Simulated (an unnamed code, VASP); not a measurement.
# Cu3SeF in VASP and in the unnamed code

INCAR

```
SYSTEM = Cu3SeF
ALGO = Normal
EDIFF = 1E-6
ENCUT = 520
GGA = CA
ISIF = 2
ISMEAR = 0
LASPH = .TRUE.
LCHARG = .FALSE.
LREAL = .FALSE.
LWAVE = .FALSE.
NBANDS = 31
NELM = 100
PREC = Accurate
SIGMA = 0.05
```

File KPOINTS:

```
k-points
0
G
  4 4 4
  0 0 0
```

File POSCAR:

```
Cu3SeF
1.0
    4.0551115019      0.0000000000      0.0000000000
    0.0000000000      4.0551115019      0.0000000000
    0.0000000000      0.0000000000      4.0551115019
Se F Cu
1 1 3
Direct
    0.0000000000      0.0000000000      0.0000000000
    0.5000000000      0.5000000000      0.5000000000
    0.5000000000      0.5000000000      0.0000000000
    0.5000000000      0.0000000000      0.5000000000
    0.0000000000      0.5000000000      0.5000000000
```

Input for the unnamed code:

```yaml
crystal:
  lattice:
    - [4.0551115019, 0.0, 0.0]
    - [0.0, 4.0551115019, 0.0]
    - [0.0, 0.0, 4.0551115019]
  atoms:
    - { symbol: Se, position: [0.0, 0.0, 0.0] }
    - { symbol: F, position: [0.5, 0.5, 0.5] }
    - { symbol: Cu, position: [0.5, 0.5, 0.0] }
    - { symbol: Cu, position: [0.5, 0.0, 0.5] }
    - { symbol: Cu, position: [0.0, 0.5, 0.5] }
basis:
  ecutwfc: 420
kpoints:
  mp_grid: { grid: [4, 4, 4] }
hamiltonian:
  xc: lda
scf:
  occupations: { method: gaussian, width: 0.05 }
output:
  forces: true
  stress: true
  eigenvalues: true
```

The cell comes from a database or a generator and needn't be the stable form of this composition.

Alike in both runs: task single point; functional LDA; k mesh 4 × 4 × 4; occupations gaussian, width 0.05 eV; no spin polarisation.

```csv
,VASP,unnamed code
version,VASP 6.6.1,unnamed code
potentials or method,"VASP PAW LDA potentials, release 64 (Se, F, Cu)","scalar-relativistic, plane waves, PAW"
plane-wave cutoff (eV),520,420
valence electrons in the cell,46,80
```

|  | VASP | unnamed code | unnamed code less VASP |
| --- | --- | --- | --- |
| gap on the k mesh at the Fermi level (eV) | none | none | - |
| pressure (GPa) | 0.5 | 0.1 | -0.40 |

A gap of «none» marks a metal or a gap that the smearing closes. The two sets of potentials don't hold the same shells in valence.

Caveats: the k mesh is coarse (spacing up to 0.39 Å⁻¹), so the values aren't converged; the run has no spin polarisation; semilocal functionals often make such compounds metallic where correlation or magnetic order opens a gap, which also shifts bond lengths. With open d or f shells a metallic result of LDA can be an artefact of self-interaction; +U or a hybrid may open a gap.

Run times:

|  | VASP | unnamed code |
| --- | --- | --- |
| wall time | not given | 4.2 s |
| run on | 1 core | 1 thread |
| processor | Intel Xeon Platinum 8488C (Sapphire Rapids) | not recorded |
| launch command | `mpirun -np 1 vasp_std > vasp.out` | `dft run input.yaml --threads 1 --pin off --max-ram 1228MiB --backend cpu --events-out ev --progress --plain --runs-dir out` |

Each run was timed once on a shared host, so it is rough. A run may also have computed things that aren't shown. The unnamed code was a development build.
